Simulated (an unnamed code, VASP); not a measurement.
## CoSi2 (CoSi2 strained to the junction's net): VASP beside the unnamed code

One calculation is typed for both programs; each brings its own data sets. How far apart do they land? The cell is generated by rule, not measured, and may not be a known phase. Of the first pair: The structure shown is the start of the unnamed-code relaxation below; VASP solves that cell, so the two are compared at the walk's first step.

Calculated with the unnamed code; plane waves, with VASP 6.6.1 beside it; PBE.

**1. The starting structure**

Symmetry: R-3m, No. 166, trigonal system. The conventional cell has a = 3.840 Å, b = 3.840 Å, c = 9.198 Å, α = 90.00°, β = 90.00°, γ = 120.00°. Nearest to Si lie 4 Co at 2.30 to 2.35 Å. Nearest to Co lie 8 Si at 2.30 to 2.35 Å. Farther neighbours are not listed.

**2. The unnamed code: relaxation, PBE**

The unnamed code runs on its default PAW (the set named soft_2) files.

The two programs are compared at the cell with which this relaxation starts, whose forces are those of its first step.

Input file input.yaml:

```yaml
crystal:
  lattice:
    - [3.84, 0.0, 0.0]
    - [-1.92, 3.3255375505, 0.0]
    - [0.0, 0.0, 9.19821853]
  atoms:
    - { symbol: Si, position: [0.0, 0.0, 0.0] }
    - { symbol: Co, position: [0.6666666667, 0.3333333333, 0.0833333333] }
    - { symbol: Si, position: [0.3333333333, 0.6666666667, 0.1666666667] }
    - { symbol: Si, position: [0.6666666667, 0.3333333333, 0.3333333333] }
    - { symbol: Co, position: [0.3333333333, 0.6666666667, 0.4166666667] }
    - { symbol: Si, position: [0.0, 0.0, 0.5] }
    - { symbol: Si, position: [0.3333333333, 0.6666666667, 0.6666666667] }
    - { symbol: Co, position: [0.0, 0.0, 0.75] }
    - { symbol: Si, position: [0.6666666667, 0.3333333333, 0.8333333333] }
kpoints:
  mp_grid: { grid: [12, 12, 3] }
scf:
  occupations: { method: fermi_dirac, width: 0.1 }
  max_iter: 150
hamiltonian:
  xc: pbe
relax:
  f_tol: 0.01
  max_steps: 40
  cell: { fix: [a, b, angles] }
```

Launch:

```bash
> dft run input.yaml --threads 8 --pin off --max-ram 24576MiB --backend cpu --events-out ev --progress --plain --runs-dir out
```

Numbers of over 12 decimals in the logs are rounded to 6 here.

Output:

```text
Engine: dft, x86_64-unknown-linux-gnu
Pseudopotentials: kind: paw
Pseudopotential: Si, paw, valence charge 4, recommended cutoff 420 eV (normal), Si.paw
Pseudopotential: Co, paw, valence charge 17, recommended cutoff 420 eV (normal), Co.paw
Functional definition: PBE
  parameter kappa = 0.804
  parameter beta = 0.066725
  exchange = pbe_x(kappa = kappa, mu = beta*pi^2/3)
  correlation = pbe_c(beta = beta)
Crystal: 9 atoms, lattice volume = 117.462 Å³
Basis set: ecut = 420 eV, 2275 PW (Γ), exchange–correlation on 54×54×128 points (8 copies of the dense FFT grid, shifted against one another)
Bands: 47, of which v1, the nominal top of the filled ones, is band 38 counted from 1 (37 counted from 0)
Symmetry: 36 space group operations
Space group: R-3m (ITA 166), of the structure as read, at distance tolerance 4.9e-5 Å
k-points: 50 of 432
Non-local potential: Si, projectors of the file, l = 0: 2, l = 1: 2, l = 2: 2
Non-local potential: Co, projectors of the file, l = 0: 3, l = 1: 2, l = 2: 3, l = 3: 1
PAW form: soft (Blöchl's): semilocal exchange-correlation on the pseudo side does not see the compensation charge
PAW one-centre angular grid: Si, 110 points (default); XC on 64 Gauss nodes
PAW one-centre angular grid: Co, 590 points (default); XC on 64 Gauss nodes
Initial density: superposition of atomic densities (neutral atoms: chi_scale 0, normalization atom), corrected by the library's trained network
Initial wavefunctions: pseudopotential atomic-orbital guess
Functional: x = pbe(κ = 0.804, μ = 0.219515), c = pbe(β = 0.066725)
SCF iter   1: F=—  HF=-19197.546925 eV  |F-HF|=—  |Δ(HF+E_count)|=         —  Δρ=4.37e-3  dr2=2.39e-2  ethr=1.77e-3  ⟨swp⟩=7.4  Hψ=9981  notcnv=0  defer=8
preconditioner: auto → Kerker (q_TF=auto, 2.532 Å⁻¹)  [metal: Δε(μ)=0.012 eV  Ē_g=7.054 eV  σ=0.100 eV  W_gap=0.03  n_scr=36 (ndim 8)  ℏωp=24.5 eV  f_vac=0.003  D(μ)=2.93/eV (n_scr^D=24)]
SCF iter   2: F=—  HF=-19197.547038 eV  |F-HF|=—  |Δ(HF+E_count)|=   1.13e-4  Δρ=3.43e-3  dr2=1.59e-2  ethr=3.18e-5  ⟨swp⟩=1.9  Hψ=3432  notcnv=0  defer=11
SCF iter   3: F=—  HF=-19197.548704 eV  |F-HF|=—  |Δ(HF+E_count)|=   1.67e-3  Δρ=5.34e-3  dr2=2.20e-2  ethr=2.12e-5  ⟨swp⟩=2.0  Hψ=3295  notcnv=0  defer=16
SCF iter   4: F=—  HF=-19197.547210 eV  |F-HF|=—  |Δ(HF+E_count)|=   1.49e-3  Δρ=2.81e-3  dr2=6.25e-3  ethr=2.12e-5  ⟨swp⟩=1.0  Hψ=2300  notcnv=0  defer=15
SCF iter   5: F=—  HF=-19197.546796 eV  |F-HF|=—  |Δ(HF+E_count)|=   4.14e-4  Δρ=1.05e-3  dr2=9.16e-4  ethr=8.33e-6  ⟨swp⟩=1.0  Hψ=2300  notcnv=0  defer=15
SCF iter   6: F=—  HF=-19197.546739 eV  |F-HF|=—  |Δ(HF+E_count)|=   5.70e-5  Δρ=1.45e-4  dr2=1.95e-5  ethr=1.22e-6  ⟨swp⟩=2.0  Hψ=2732  notcnv=0  defer=14
SCF iter   7: F=—  HF=-19197.546688 eV  |F-HF|=—  |Δ(HF+E_count)|=   5.06e-5  Δρ=4.12e-5  dr2=1.56e-6  ethr=2.60e-8  ⟨swp⟩=2.1  Hψ=3460  notcnv=0  defer=14
SCF iter   8: F=—  HF=-19197.546688 eV  |F-HF|=—  |Δ(HF+E_count)|=   3.27e-8  Δρ=1.14e-5  dr2=1.06e-7  ethr=2.08e-9  ⟨swp⟩=2.2  Hψ=3417  notcnv=0  defer=14
SCF iter   9: F=-19197.546688 eV  HF=-19197.546688 eV  |F-HF|=2.47e-8  |Δ(HF+E_count)|=   7.06e-9  Δρ=5.96e-6  dr2=2.86e-8  ethr=1.33e-10  ⟨swp⟩=3.8  Hψ=6736  notcnv=0
SCF 1 converged in 9 iterations: F = -19197.546688 eV  dr2 = 2.86e-8
  greatest PAW one-centre occupation: 1.000 electrons in one spin orbital (limit 2), on the Co atom at site 7 (counted from 0), in its partial waves of l = 0
relax step   1: F+E_penalty+E_count = -19197.54668815 eV  Δ(F+E_penalty+E_count) = +0.000e0 eV  max|allowed force component| = 2.278e-1 eV/Å  Δτ_max = 0.0000 Å  P = -2.777 GPa  Ω = 117.462 Å³  fix = [a, b, alpha, beta, gamma]  reactions: a -4.967, b -4.967 GPa  (9 SCF iters, dr2 threshold 1.00e-7 eV, accepted)
[...]
relax step   4: F+E_penalty+E_count = -19197.56021800 eV  Δ(F+E_penalty+E_count) = -1.110e-5 eV  max|allowed force component| = 8.106e-4 eV/Å  Δτ_max = 0.0010 Å  P = -2.886 GPa  Ω = 117.483 Å³  energy of the carried Pulay correction = -9.109e-6 eV  fix = [a, b, alpha, beta, gamma]  reactions: a -4.272, b -4.272 GPa  (6 SCF iters, dr2 threshold 1.80e-7 eV, accepted)
[...]
relax step   5: F+E_penalty+E_count = -19197.56024996 eV  Δ(F+E_penalty+E_count) = -3.196e-5 eV  max|allowed force component| = 3.137e-4 eV/Å  Δτ_max = 0.0003 Å  P = -2.826 GPa  Ω = 117.441 Å³  energy of the carried Pulay correction = +9.105e-6 eV  fix = [a, b, alpha, beta, gamma]  reactions: a -4.240, b -4.240 GPa  (6 SCF iters, dr2 threshold 3.27e-8 eV, accepted)
[...]
relax step   6: F+E_penalty+E_count = -19197.56023418 eV  Δ(F+E_penalty+E_count) = +1.578e-5 eV  max|allowed force component| = 3.140e-4 eV/Å  Δτ_max = 0.0000 Å  P = -2.826 GPa  Ω = 117.441 Å³  fix = [a, b, alpha, beta, gamma]  reactions: a -4.241, b -4.241 GPa  stress off target by 3.86e-3 GPa on what of the cell is left free  SCF on the basis re-selected at this cell (its energy is not comparable with the rows above)  (8 SCF iters)
basis re-selected at this cell: Δ(F+E_penalty+E_count) = +1.578e-5 eV, ΔP = -0.000 GPa vs the last step (what re-selecting the basis moved, of the pressure what is left beyond the Pulay correction that the steps carried, after the strain that the cell walked since its last selection, with what the two solves' SCF thresholds leave and, on support functions, any second-order correction that the steps lacked; it is no m [...]
SCF converged after 8 iterations
Free energy (F): -19197.560234 eV
Harris-Foulkes:  -19197.560234 eV  (|F-HF|=3.64e-12)
Internal energy: -19197.460645 eV  (E = F + TS)
E sigma→0 (E₀):  -19197.510439 eV
Entropy (-TS):   -0.099590 eV (-11.066 meV/atom)
Fermi energy:    12.571349 eV
--- Per-component energies (eV) ---
  E_band       = -871.371864
  E_kinetic    = 1637.850206
  E_local      = -12352.888789  (includes V_loc(G=0)·N_el)
  E_nonlocal   = 1503.196789
  E_hartree    = 5370.362875
  E_xc         = -820.531178
  E_vxc        = -913.404849  (∫ρ·V_xc dr)
  E_paw        = -7623.676099  (= ΣΔE_a)
  E_vpaw       = -1486.851272  (= ΣTr[D̂ρ^β])
  E_aug_tail   = 0.000306  (compensation charges beyond the density's cutoff)
  E_ewald      = -6911.774755
  E_smearing   = -0.099590  (= −TS)
  E_closure    = -0.000000  (closes the sum)
  Σ components = -19197.560234   (vs F -19197.560234, Δ=0.00e0)
--- Forces (eV/Å), atoms counted from 1 ---
  atom   1  Si     0.00000000     0.00000000    -0.00031403
  atom   2  Co     0.00000000    -0.00000000     0.00000000
  atom   3  Si     0.00000000    -0.00000000     0.00031403
  atom   4  Si    -0.00000000     0.00000000    -0.00031403
  atom   5  Co    -0.00000000    -0.00000000     0.00000000
  atom   6  Si    -0.00000000    -0.00000000     0.00031403
  atom   7  Si     0.00000000     0.00000000    -0.00031403
  atom   8  Co     0.00000000    -0.00000000     0.00000000
  atom   9  Si     0.00000000    -0.00000000     0.00031403
  max |Σ_I F_I| component: 3.70e-17 eV/Å
--- Stress (GPa, compression-positive) ---
       -4.240594      -0.000000      -0.000000
       -0.000000      -4.240594       0.000000
       -0.000000      -0.000000       0.003859
  P = ⅓ Tr σ = -2.8258 GPa (-28.258 kbar)
--- Relaxed structure (5 steps of the walk, 5 accepted, 1 SCFs on fresh bases) ---
  F+E_penalty+E_count = -19197.56023418 eV   max|allowed force component| = 3.140e-4 eV/Å   (the final SCF, on the basis selected at the relaxed cell)
  cell:  # Å, volume = 117.4406 Å³
    - [3.840000, 0, 0]
    - [-1.920000, 3.325538, 0]
    - [0, 0, 9.196558]
  atoms:
    - { symbol: Si, position: [6.709822928075622e-19, 0, 0.00218504] }
    - { symbol: Co, position: [0.666667, 0.333333, 0.083333] }
    - { symbol: Si, position: [0.333333, 0.666667, 0.164482] }
    - { symbol: Si, position: [0.666667, 0.333333, 0.335518] }
    - { symbol: Co, position: [0.333333, 0.666667, 0.416667] }
    - { symbol: Si, position: [-6.709822928075622e-19, 0, 0.497815] }
    - { symbol: Si, position: [0.333333, 0.666667, 0.668852] }
    - { symbol: Co, position: [0, 0, 0.750000] }
    - { symbol: Si, position: [0.666667, 0.333333, 0.831148] }
```

Elapsed: 10 s, on 8 threads of Intel Xeon 6975P-C (Granite Rapids), shared host; peak memory 0.79 GiB.

**3. VASP: single point, PBE, start cell, pair 1**

The same cell, functional, mesh and smearing now go to VASP, with its own data sets.

Lines of VASP's logs that name or quote its potential files are left out.

Input file INCAR:

```
SYSTEM = CoSi2
PREC = Accurate
ENCUT = 520
EDIFF = 1E-06
NELM = 120
ISMEAR = -1
SIGMA = 0.1
LREAL = .FALSE.
ALGO = Normal
GGA = PE
NBANDS = 34
LASPH = .TRUE.
LORBIT = 11
LWAVE = .FALSE.
LCHARG = .FALSE.
ISIF = 2
GGA_COMPAT = .FALSE.
KPAR = 2
```

Input file POSCAR:

```
CoSi2
1.0
    3.8400000000      0.0000000000      0.0000000000
   -1.9200000000      3.3255380000      0.0000000000
    0.0000000000      0.0000000000      9.1982190000
Si Co
6 3
Direct
    0.0000000000      0.0000000000      0.0000000000
    0.3333332832      0.6666665664      0.1666666123
    0.6666667168      0.3333334336      0.3333333333
    0.0000000000      0.0000000000      0.4999999456
    0.3333332832      0.6666665664      0.6666666667
    0.6666667168      0.3333334336      0.8333332790
    0.6666667168      0.3333334336      0.0833333062
    0.3333332832      0.6666665664      0.4166666395
    0.0000000000      0.0000000000      0.7499999728
```

Input file KPOINTS:

```
Automatic mesh
0
Gamma
12 12 3
0 0 0
```

The projector-augmented-wave data sets are Si and Co (PBE family, release 64).

Launch:

```bash
> mpirun -np 2 vasp_std
```

Output:

```text
[banner, memory and clock lines left out]
running    2 mpi-ranks, on    1 nodes
 distrk:  each k-point on    1 cores,    2 groups
 distr:  one band on    1 cores,    1 groups

 POSCAR found type information on POSCAR SiCo
 POSCAR found :  2 types and       9 ions
 LDA part: xc-table for (Slater+PW92), standard interpolation
 POSCAR, INCAR and KPOINTS ok, starting setup
 FFT: planning ... GRIDC
 FFT: planning ... GRID_SOFT
 FFT: planning ... GRID
 WAVECAR not read
 entering main loop
       N       E                     dE             d eps       ncg     rms          rms(c)
DAV:   1     0.321204701676E+03    0.32120E+03   -0.20988E+04  3400   0.150E+03
DAV:   2    -0.341683020915E+02   -0.35537E+03   -0.34070E+03  3400   0.341E+02
DAV:   3    -0.610367645875E+02   -0.26868E+02   -0.25627E+02  4138   0.107E+02
DAV:   4    -0.621327423616E+02   -0.10960E+01   -0.10871E+01  4272   0.207E+01
DAV:   5    -0.621744891023E+02   -0.41747E-01   -0.41696E-01  4668   0.386E+00    0.245E+01
DAV:   6    -0.737053561678E+02   -0.11531E+02   -0.13035E+02  4770   0.147E+02    0.322E+01
DAV:   7    -0.576275947206E+02    0.16078E+02   -0.60303E+01  4500   0.122E+02    0.746E+00
DAV:   8    -0.582238168542E+02   -0.59622E+00   -0.75125E+00  4122   0.140E+01    0.548E+00
DAV:   9    -0.579061709700E+02    0.31765E+00   -0.98502E-01  4776   0.131E+01    0.153E+00
DAV:  10    -0.579075005850E+02   -0.13296E-02   -0.54825E-02  3778   0.143E+00    0.921E-01
DAV:  11    -0.579039441675E+02    0.35564E-02   -0.21491E-02  4748   0.178E+00    0.418E-01
DAV:  12    -0.579033953614E+02    0.54881E-03   -0.12350E-03  5216   0.430E-01    0.191E-01
DAV:  13    -0.579034176089E+02   -0.22247E-04   -0.12348E-03  5240   0.350E-01    0.103E-01
DAV:  14    -0.579033353783E+02    0.82231E-04   -0.30624E-04  5244   0.225E-01    0.223E-02
DAV:  15    -0.579033377476E+02   -0.23694E-05   -0.18875E-05  3878   0.214E-02    0.859E-03
DAV:  16    -0.579033384275E+02   -0.67990E-06   -0.47113E-07  2172   0.650E-03
   1 F= -.57903338E+02 E0= -.57853434E+02  d E =-.998084E-01
```

[end of part 1 of 2]

[Lines on the potential files, build, host, timing and source positions are cut from VASP's logs without a mark.]

[Logs are printed without paths, hosts, clocks, repeated set-up lines and the standing remarks that a program may print on its own settings, such as how far it seeks lower states.]

[Hosts, paths, dates, database ids (printed as entryN), source tags and the programs' standing remarks are cut or masked in the printed files.]

[VASP runs that did not converge can be left out without a line of their own.]
